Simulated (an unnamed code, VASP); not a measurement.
# Cross-check of SiGeC2 (CuAu-ordered zincblende type (invented)) between VASP and the unnamed code

Wanted: the spread between two codes on one cell, functional and k mesh. The cell is generated by rule, not measured, and may not be a known phase. The cell is taken from a series of runs on this material, whose earlier steps may have relaxed, scaled, displaced or heated it; both programs get it as it stands.

Program: the unnamed code. Level of theory: plane waves, with VASP 6.6.1 beside it; PBEsol. Results are calculated unless marked as measured.

## (1) The starting structure

It takes space group P-4m2 (No. 115, tetragonal). Conventional cell: a = 3.156 Å, b = 3.156 Å, c = 4.453 Å, α = 90.00°, β = 90.00°, γ = 90.00°. Nearest to Si lie 4 C at 1.90 Å. Nearest to Ge lie 4 C at 1.97 Å. C has 2 Si at 1.90 Å and 2 Ge at 1.97 Å nearest. Farther neighbours are not listed.

Structure file:

```
Si Ge C
1.0
     3.15605    0.00000    0.00000
     0.00000    3.15605    0.00000
     0.00000    0.00000    4.45296
Si Ge C
1 1 2
Direct
  0.00000 0.00000 0.00000
  0.50000 0.50000 0.50000
  0.00000 0.50000 0.23634
  0.50000 0.00000 0.76366
```

## (2) VASP: relaxation of cell and atoms, PBEsol

The relaxed volume is the usual yardstick between codes: in a stiff, nearly cubic crystal its relative difference is about their pressure difference at one cell divided by the bulk modulus.

Lines of VASP's logs that name or quote its potential files are left out.

The input, INCAR:

```
SYSTEM = SiGeC2
PREC = Accurate
ENCUT = 600
EDIFF = 1E-07
NELM = 120
ISMEAR = 0
SIGMA = 0.01
LREAL = .FALSE.
ALGO = Normal
GGA = PS
NBANDS = 19
LORBIT = 11
LWAVE = .FALSE.
LCHARG = .FALSE.
ISIF = 3
IBRION = 2
NSW = 80
EDIFFG = -0.005
LASPH = .TRUE.
GGA_COMPAT = .FALSE.
NELMIN = 4
EFERMI = MIDGAP
KPAR = 2
```

The input, POSCAR:

```
SiGeC2
1.0
    3.1560480000      0.0000000000      0.0000000000
    0.0000000000      3.1560480000      0.0000000000
    0.0000000000      0.0000000000      4.4529620000
Si Ge C
1 1 2
Direct
    0.0000000000      0.0000000000      0.0000000000
    0.5000000000      0.5000000000      0.5000000000
    0.0000000000      0.5000000000      0.2363399912
    0.5000000000      0.0000000000      0.7636600088
```

The input, KPOINTS:

```
Automatic mesh
0
Gamma
8 8 6
0 0 0
```

The projector-augmented-wave data sets are Si, Ge_d and C (PBE family, release 64).

Command:

```
$ mpirun -np 2 vasp_std
```

Numbers of over 12 decimals in the logs are rounded to 6 here.

The log of the run:

```text
[banner, memory and clock lines left out]
running    2 mpi-ranks, on    1 nodes
 distrk:  each k-point on    1 cores,    2 groups
 distr:  one band on    1 cores,    1 groups

 POSCAR found type information on POSCAR SiGeC
 POSCAR found :  3 types and       4 ions
|                                                                             |
|               ----> ADVICE to this user running VASP <----                  |
|                                                                             |
|     You enforced a specific xc type in the INCAR file but a different       |
|     [... a line on the potential file left out ...]
|     I HOPE YOU KNOW WHAT YOU ARE DOING!                                     |
|                                                                             |

 LDA part: xc-table for (Slater+PW92), standard interpolation
 POSCAR, INCAR and KPOINTS ok, starting setup
 FFT: planning ... GRIDC
 FFT: planning ... GRID_SOFT
 FFT: planning ... GRID
 WAVECAR not read
 entering main loop
       N       E                     dE             d eps       ncg     rms          rms(c)
DAV:   1     0.181162016330E+03    0.18116E+03   -0.14004E+04  2645   0.318E+03
DAV:   2    -0.808682096238E+01   -0.18925E+03   -0.17908E+03  2489   0.624E+02
DAV:   3    -0.321778086443E+02   -0.24091E+02   -0.23774E+02  2622   0.130E+02
DAV:   4    -0.330555665252E+02   -0.87776E+00   -0.87572E+00  3187   0.244E+01
DAV:   5    -0.330657666505E+02   -0.10200E-01   -0.10197E-01  2828   0.297E+00    0.109E+01
DAV:   6    -0.298419173629E+02    0.32238E+01   -0.97736E+00  3147   0.262E+01    0.459E+00
DAV:   7    -0.297638244774E+02    0.78093E-01   -0.95061E-01  2794   0.539E+00    0.227E+00
DAV:   8    -0.297346038901E+02    0.29221E-01   -0.68979E-02  3061   0.349E+00    0.377E-01
DAV:   9    -0.297322912908E+02    0.23126E-02   -0.10889E-02  3587   0.121E+00    0.130E-01
DAV:  10    -0.297323755132E+02   -0.84222E-04   -0.87054E-04  3076   0.382E-01    0.598E-02
DAV:  11    -0.297323935931E+02   -0.18080E-04   -0.71588E-05  2905   0.741E-02    0.157E-02
DAV:  12    -0.297323914043E+02    0.21888E-05   -0.78084E-06  3089   0.502E-02    0.715E-03
DAV:  13    -0.297323915285E+02   -0.12416E-06   -0.15780E-06  3101   0.139E-02    0.179E-03
DAV:  14    -0.297323915386E+02   -0.10091E-07   -0.51855E-08  1594   0.222E-03
   1 F= -.29732392E+02 E0= -.29732392E+02  d E =-.297324E+02
 curvature:   0.00 expect dE= 0.000E+00 dE for cont linesearch  0.000E+00
 trial: gam= 0.00000 g(F)=  0.101E-03 g(S)=  0.445E-05 ort = 0.000E+00 (trialstep = 0.100E+01)
 search vector abs. value=  0.105E-03
 bond charge predicted
       N       E                     dE             d eps       ncg     rms          rms(c)
DAV:   1    -0.297324532148E+02   -0.61686E-04   -0.11747E-02  2361   0.867E-01    0.415E-02
DAV:   2    -0.297324355750E+02    0.17640E-04   -0.16794E-04  3227   0.137E-01    0.187E-02
DAV:   3    -0.297324265449E+02    0.90301E-05   -0.18558E-05  3115   0.505E-02    0.519E-03
DAV:   4    -0.297324262608E+02    0.28407E-06   -0.32880E-06  2736   0.129E-02    0.281E-03
DAV:   5    -0.297324261719E+02    0.88926E-07   -0.11975E-07  2232   0.386E-03
   2 F= -.29732426E+02 E0= -.29732426E+02  d E =-.346333E-04
 trial-energy change:   -0.000035  1 .order   -0.000033   -0.000105    0.000039
 step:   0.7416(harm=  0.7311)  dis= 0.00116  next Energy=   -29.732431 (dE=-0.396E-04)
 bond charge predicted
       N       E                     dE             d eps       ncg     rms          rms(c)
DAV:   1    -0.297324324820E+02   -0.62212E-05   -0.78085E-04  2358   0.222E-01    0.108E-02
DAV:   2    -0.297324313929E+02    0.10891E-05   -0.10979E-05  3224   0.350E-02    0.486E-03
DAV:   3    -0.297324307500E+02    0.64289E-06   -0.12271E-06  3087   0.131E-02    0.130E-03
DAV:   4    -0.297324307002E+02    0.49856E-07   -0.21060E-07  2079   0.329E-03
   3 F= -.29732431E+02 E0= -.29732431E+02  d E =-.391616E-04
 curvature:  -0.36 expect dE=-0.120E-06 dE for cont linesearch -0.330E-07
 trial: gam=-0.02616 g(F)=  0.147E-06 g(S)=  0.183E-06 ort = 0.309E-05 (trialstep = 0.948E+00)
 search vector abs. value=  0.241E-06
 reached required accuracy - stopping structural energy minimisation
```

OUTCAR, selected parts (step 2):

```text
ion  position               nearest neighbor table
   1  0.000  0.000  0.000-   3 1.90   4 1.90   3 1.90   4 1.90
   2  0.500  0.500  0.500-   3 1.97   4 1.97   4 1.97   3 1.97
   3  0.000  0.500  0.236-   1 1.90   1 1.90   2 1.97   2 1.97
   4  0.500  0.000  0.764-   1 1.90   1 1.90   2 1.97   2 1.97

  LATTYP: Found a simple tetragonal cell.
 ALAT       =     3.1560480000
 C/A-ratio  =     1.4109297450

 Subroutine GETGRP returns: Found  8 space group operations
 (whereof  8 operations were pure point group operations)

The static configuration has the point symmetry D_2d.

 Found     60 irreducible k-points:

   k-points           NKPTS =     60   k-points in BZ     NKDIM =     60   number of bands    NBANDS=     19

   dimension x,y,z NGX =    28 NGY =   28 NGZ =   36
   dimension x,y,z NGXF=    56 NGYF=   56 NGZF=   72

   ENCUT  =  600.0 eV  44.10 Ry    6.64 a.u.   6.30  6.30  8.89*2*pi/ulx,y,z

   NELECT =      26.0000    total number of electrons

 k-points in reciprocal lattice and weights: Automatic mesh
   0.00000000  0.00000000  0.00000000       0.003
   0.12500000  0.00000000  0.00000000       0.010
   0.25000000  0.00000000  0.00000000       0.010
   0.37500000  0.00000000  0.00000000       0.010
   0.50000000  0.00000000  0.00000000       0.005
   0.12500000  0.12500000  0.00000000       0.010
   0.25000000  0.12500000  0.00000000       0.021
   0.37500000  0.12500000  0.00000000       0.021
   0.50000000  0.12500000  0.00000000       0.010
[...]
0.50000000  0.37500000  0.50000000       0.010
   0.50000000  0.50000000  0.50000000       0.003

 average (electrostatic) potential at core
       1 -80.9371       2 -70.7466       3 -46.1097       4 -46.1097

 E-fermi :   8.2192

 k-point     1 :       0.0000    0.0000    0.0000
  band No.  band energies     occupation
    ...
      9       4.0206      2.00000
     10       4.0206      2.00000
     11       7.1906      2.00000
     12       7.5298      2.00000
     13       7.5298      2.00000
     14       9.2777      0.00000
     15      11.1106      0.00000
     16      12.3026      0.00000
     17      14.1955      0.00000
     18      14.1955      0.00000
    ...

 k-point     2 :       0.1250    0.0000    0.0000
  band No.  band energies     occupation
    ...
      9       3.0557      2.00000
     10       4.1763      2.00000
     11       6.5219      2.00000
     12       6.9375      2.00000
     13       7.4825      2.00000
     14       9.7256      0.00000
     15      12.0148      0.00000
     16      12.8296      0.00000
     17      14.1429      0.00000
     18      14.3334      0.00000
    ...

 k-point     3 :       0.2500    0.0000    0.0000
  band No.  band energies     occupation
    ...
      9       1.8633      2.00000
     10       4.6220      2.00000
     11       4.6676      2.00000
     12       5.8439      2.00000
     13       7.2859      2.00000
     14      10.4659      0.00000
     15      13.2999      0.00000
     16      13.8729      0.00000
     17      14.7099      0.00000
     18      14.8560      0.00000
    ...

  Total        0.0001002      0.0001002      0.0038905      0.0000000      0.0000000      0.0000000
  in kB        0.0036207      0.0036207      0.1405725      0.0000000      0.0000000      0.0000000
  external PRESSURE =       0.0492713 kB  Pullay stress =       0.0000000 kB

  energy-cutoff  :      600.00
  volume of cell :       44.34
      direct lattice vectors                 reciprocal lattice vectors
     3.155834461  0.000000000  0.000000000     0.316873401  0.000000000  0.000000000
     0.000000000  3.155834461  0.000000000     0.000000000  0.316873401 -0.000000000
     0.000000000  0.000000000  4.452326721     0.000000000 -0.000000000  0.224601666

 POSITION                                       TOTAL-FORCE (eV/Angst)
 -----------------------------------------------------------------------------------
      0.00000      0.00000      0.00000        -0.000000     -0.000000      0.000000
      1.57792      1.57792      2.22616         0.000000      0.000000      0.000000
      0.00000      1.57792      1.05342         0.000000      0.000000      0.001235
      1.57792      3.15583      3.39891         0.000000     -0.000000     -0.001235
 -----------------------------------------------------------------------------------
    total drift:                                0.000000      0.000000      0.000000

  FREE ENERGIE OF THE ION-ELECTRON SYSTEM (eV)
  ---------------------------------------------------
  free  energy   TOTEN  =       -29.7324307002 eV

  energy  without entropy=      -29.7324307002  energy(sigma->0) =      -29.73243070

 reached required accuracy - stopping structural energy minimisation

 total charge
# of ion       s       p       d       tot
------------------------------------------
    1        0.707   0.960   0.000   1.668
    2        1.057   1.409  10.205  12.672
    3        0.829   1.639   0.000   2.468
    4        0.829   1.639   0.000   2.468
--------------------------------------------------
tot          3.424   5.647  10.205  19.276

[... 3 further parts left out ...]
```

## (3) the unnamed code: relaxation of cell and atoms, PBEsol

The unnamed code runs on its default PAW (the set named soft_2) files.

The same cell, functional and mesh now go to the unnamed code, which takes its cutoff from its data sets.

The input, input.yaml:

```yaml
crystal:
  lattice:
    - [3.1560482726, 0.0, 0.0]
    - [0.0, 3.1560482726, 0.0]
    - [0.0, 0.0, 4.4529622398]
  atoms:
    - { symbol: Si, position: [0.0, 0.0, 0.0] }
    - { symbol: Ge, position: [0.5, 0.5, 0.5] }
    - { symbol: C, position: [0.0, 0.5, 0.2363399404] }
    - { symbol: C, position: [0.5, 0.0, 0.7636600596] }
kpoints:
  mp_grid: { grid: [8, 8, 6] }
hamiltonian:
  xc: pbesol
scf:
  occupations: { method: fixed }
output:
  forces: true
  stress: true
  eigenvalues: true
relax:
  adjacent_minimum: "off"
  f_tol: 0.001
  max_steps: 60
  cell: { stress_tol: 0.01 }
```

Command:

```
$ dft run input.yaml --threads 2 --pin off --max-ram 5120MiB --backend cpu --events-out ev --progress --plain --runs-dir out
```

The log of the run:

```text
Engine: dft, aarch64-unknown-linux-gnu
Pseudopotentials: kind: paw
Pseudopotential: Si, paw, valence charge 4, recommended cutoff 420 eV (normal), Si.paw
Pseudopotential: Ge, paw, valence charge 14, recommended cutoff 420 eV (normal), Ge.paw
Pseudopotential: C, paw, valence charge 4, recommended cutoff 420 eV (normal), C.paw
Functional definition: PBEsol
  exchange = pbesol_x
  correlation = pbesol_c
Crystal: 4 atoms, lattice volume = 44.354 Å³
Basis set: ecut = 420 eV, 855 PW (Γ), exchange–correlation on 48×48×60 points (8 copies of the dense FFT grid, shifted against one another)
Bands: 17, of which v1, the nominal top of the filled ones, is band 13 counted from 1 (12 counted from 0)
Symmetry: 8 space group operations
Space group: P-4m2 (ITA 115), of the structure as read, at distance tolerance 3.5e-5 Å
k-points: 60 of 384 (time reversal used)
Non-local potential: Si, projectors of the file, l = 0: 2, l = 1: 2, l = 2: 2
Non-local potential: Ge, projectors of the file, l = 0: 2, l = 1: 2, l = 2: 3, l = 3: 1
Non-local potential: C, projectors of the file, l = 0: 2, l = 1: 2, l = 2: 1
PAW form: soft (Blöchl's): semilocal exchange-correlation on the pseudo side does not see the compensation charge
PAW frozen core: Si, regenerated for the run's functional, and the local potential with it (the file was generated under x = pbe(κ = 0.804, μ = 0.219515), c = pbe(β = 0.066725))
PAW frozen core: Ge, regenerated for the run's functional, and the local potential with it (the file was generated under x = pbe(κ = 0.804, μ = 0.219515), c = pbe(β = 0.066725))
PAW frozen core: C, regenerated for the run's functional, and the local potential with it (the file was generated under x = pbe(κ = 0.804, μ = 0.219515), c = pbe(β = 0.066725))
PAW one-centre angular grid: Si, 110 points (default); XC on 64 Gauss nodes
PAW one-centre angular grid: Ge, 590 points (default); XC on 64 Gauss nodes
PAW one-centre angular grid: C, 110 points (default); XC on 64 Gauss nodes
Initial density: superposition of atomic densities (neutral atoms: chi_scale 0, normalization atom), corrected by the library's trained network
Initial wavefunctions: pseudopotential atomic-orbital guess
Functional: x = pbesol(κ = 0.804, μ = 0.123457), c = pbesol(β = 0.046)
SCF iter   1: F=—  HF=-5368.128420 eV  |F-HF|=—  |Δ(HF+E_count)|=         —  Δρ=9.69e-3  dr2=5.02e-2  ethr=1.77e-3  ⟨swp⟩=4.5  Hψ=4794  notcnv=0  defer=116
preconditioner: auto → none  [insulator: Δε(μ)=1.260 eV  Ē_g=18.454 eV  n_scr=14 (ndim 8)  ℏωp=28.4 eV  f_vac=0.000  ε∞_Penn≈3.4]
SCF iter   2: F=—  HF=-5368.114231 eV  |F-HF|=—  |Δ(HF+E_count)|=   1.42e-2  Δρ=3.20e-3  dr2=4.38e-3  ethr=1.93e-4  ⟨swp⟩=2.1  Hψ=1959  notcnv=0  defer=120
SCF iter   3: F=—  HF=-5368.112763 eV  |F-HF|=—  |Δ(HF+E_count)|=   1.47e-3  Δρ=8.50e-4  dr2=1.81e-4  ethr=1.68e-5  ⟨swp⟩=2.4  Hψ=1838  notcnv=0  defer=120
SCF iter   4: F=—  HF=-5368.112757 eV  |F-HF|=—  |Δ(HF+E_count)|=   6.43e-6  Δρ=3.12e-4  dr2=2.12e-5  ethr=6.96e-7  ⟨swp⟩=2.2  Hψ=1299  notcnv=0  defer=25
SCF iter   5: F=—  HF=-5368.112775 eV  |F-HF|=—  |Δ(HF+E_count)|=   1.85e-5  Δρ=6.34e-5  dr2=1.36e-6  ethr=8.16e-8  ⟨swp⟩=2.0  Hψ=1349  notcnv=0
SCF iter   6: F=-5368.112775 eV  HF=-5368.112775 eV  |F-HF|=3.40e-8  |Δ(HF+E_count)|=   8.89e-8  Δρ=1.63e-5  dr2=5.31e-8  ethr=3.85e-10  ⟨swp⟩=7.0  Hψ=5398  notcnv=0
SCF 1 converged in 6 iterations: F = -5368.112775 eV  dr2 = 5.31e-8
  greatest PAW one-centre occupation: 0.998 electrons in one spin orbital (limit 2), on the Ge atom at site 1 (counted from 0), in its partial waves of l = 2
relax step   1: F+E_penalty+E_count = -5368.11277546 eV  Δ(F+E_penalty+E_count) = +0.000e0 eV  max|allowed force component| = 8.527e-4 eV/Å  Δτ_max = 0.0000 Å  P = -0.011 GPa  Ω = 44.354 Å³  (6 SCF iters, dr2 threshold 1.00e-7 eV, accepted)
[...]
relax step   2: F+E_penalty+E_count = -5368.11277825 eV  Δ(F+E_penalty+E_count) = -2.786e-6 eV  max|allowed force component| = 3.919e-4 eV/Å  Δτ_max = 0.0000 Å  P = -0.003 GPa  Ω = 44.353 Å³  energy of the carried Pulay correction = +2.677e-6 eV  (4 SCF iters, dr2 threshold 3.71e-10 eV, accepted)
[...]
relax step   3: F+E_penalty+E_count = -5368.11277422 eV  Δ(F+E_penalty+E_count) = +4.031e-6 eV  max|allowed force component| = 3.826e-4 eV/Å  Δτ_max = 0.0000 Å  P = -0.003 GPa  Ω = 44.353 Å³  stress off target by 3.87e-3 GPa  SCF on the basis re-selected at this cell (its energy is not comparable with the rows above)  (6 SCF iters)
basis re-selected at this cell: Δ(F+E_penalty+E_count) = +4.031e-6 eV, ΔP = -0.000 GPa vs the last step (what re-selecting the basis moved, of the pressure what is left beyond the Pulay correction that the steps carried, after the strain that the cell walked since its last selection, with what the two solves' SCF thresholds leave and, on support functions, any second-order correction that the steps lacked; it is no m [...]
SCF converged after 6 iterations
Free energy (F): -5368.112774 eV
Harris-Foulkes:  -5368.112774 eV  (|F-HF|=0.00e0)
Internal energy: -5368.112774 eV  (E = F + TS)
E sigma→0 (E₀):  -5368.112774 eV
Fermi energy:    10.438604 eV
--- Per-component energies (eV) ---
  E_band       = -66.258284
  E_kinetic    = 336.541384
  E_local      = -2639.032040  (includes V_loc(G=0)·N_el)
  E_nonlocal   = 501.999275
  E_hartree    = 1150.981522
  E_xc         = -227.715947
  E_vxc        = -233.922403  (∫ρ·V_xc dr)
  E_paw        = -2671.320693  (= ΣΔE_a)
  E_vpaw       = -333.807841  (= ΣTr[D̂ρ^β])
  E_aug_tail   = 0.000289  (compensation charges beyond the density's cutoff)
  E_ewald      = -1820.558261
  E_core_change = 0.991698  (= ΣΔE_core)
  E_smearing   = -0.000000  (= −TS)
  E_closure    = 0.000000  (closes the sum)
  Σ components = -5368.112774   (vs F -5368.112774, Δ=0.00e0)
--- Forces (eV/Å), atoms counted from 1 ---
  atom   1  Si     0.00000000     0.00000000     0.00000000
  atom   2  Ge     0.00000000     0.00000000     0.00000000
  atom   3  C     -0.00000000    -0.00000000     0.00038264
  atom   4  C     -0.00000000    -0.00000000    -0.00038264
  max |Σ_I F_I| component: 8.33e-17 eV/Å
--- Stress (GPa, compression-positive) ---
       -0.003180      -0.000000       0.000000
       -0.000000      -0.003180       0.000000
        0.000000       0.000000      -0.003873
  P = ⅓ Tr σ = -0.0034 GPa (-0.034 kbar)
--- Band table (eV; the first three rows and the last of 60) ---
  k-point 0: bands = [... 9 lower, 6.9303, 10.0955, 10.4386, 10.4386, 12.1919, 14.0143, 15.1925, 17.1029]
  k-point 1: bands = [... 9 lower, 7.0859, 9.6255, 10.0618, 10.0618, 12.2647, 14.3172, 15.6894, 16.5878]
  k-point 2: bands = [... 9 lower, 7.5328, 8.4193, 9.2379, 9.2379, 12.8529, 15.0473, 15.3733, 16.4984]
  k-point 59: bands = [... 9 lower, 5.2355, 5.5369, 5.5369, 5.5735, 15.6742, 15.6742, 17.9503, 19.2892]
--- Relaxed structure (2 steps of the walk, 2 accepted, 1 SCFs on fresh bases) ---
  F+E_penalty+E_count = -5368.11277422 eV   max|allowed force component| = 3.826e-4 eV/Å   (the final SCF, on the basis selected at the relaxed cell)
  cell:  # Å, volume = 44.3529 Å³
    - [3.155994, 0, 0]
    - [0, 3.155994, 0]
    - [0, 0, 4.452964]
  atoms:
    - { symbol: Si, position: [0, 0, 0] }
    - { symbol: Ge, position: [0.5, 0.5, 0.500000] }
    - { symbol: C, position: [0, 0.5, 0.236345] }
    - { symbol: C, position: [0.5, 0, 0.763655] }
```

Wall time 6.2 s (2 threads of Arm Neoverse V2, shared host); peak memory 0.36 GiB.

In the SCF lines HF is the Harris–Foulkes energy and dr2 the Hartree energy of the density residual, in eV; the loop may stop once dr2 is under the threshold and the program's other checks hold. Hψ counts applications of the Hamiltonian.

## (4) Side by side

Known differences besides the potentials themselves: fixed occupations in the unnamed code, narrow Gaussian smearing in VASP; the cutoff is 420 eV in the unnamed code and 600 eV in VASP; the unnamed code makes its cores anew for this functional, VASP keeps those of its PBE data sets; the unnamed code adds a Pulay correction to the stress that steers its cell, VASP none. Total energies have different zeros and are not compared.

The two programs side by side:

| quantity | unnamed code | VASP | difference |
| --- | --- | --- | --- |
| volume (Å³) | 44.35 | 44.34 | +0.02 % |
| edge a after relaxation, in the typed setting (Å) | 3.156 | 3.156 | +0.01 % |
| edge c after relaxation, in the typed setting (Å) | 4.453 | 4.452 | +0.02 % |

## (5) Results

| Quantity | Value |
| --- | --- |
| difference in volume (relaxation of cell and atoms, PBEsol) | 0.024 % |

What this shows: The difference in volume is 0.024 % (relaxation of cell and atoms, PBEsol), within the 1.2 % picked in this series as the mark of a large difference, as far as the stopping tolerances let one tell. 1 further pair of this series is not shown here. How closely two codes agree says nothing of how well the functional describes the real material.

[Lines on the potential files, build, host, timing and source positions are cut from VASP's logs without a mark.]

[Logs are printed without paths, hosts, clocks, repeated set-up lines and the standing remarks that a program may print on its own settings, such as how far it seeks lower states.]

[Hosts, paths, dates, database ids (printed as entryN), source tags and the programs' standing remarks are cut or masked in the printed files.]

[VASP runs that did not converge can be left out without a line of their own.]
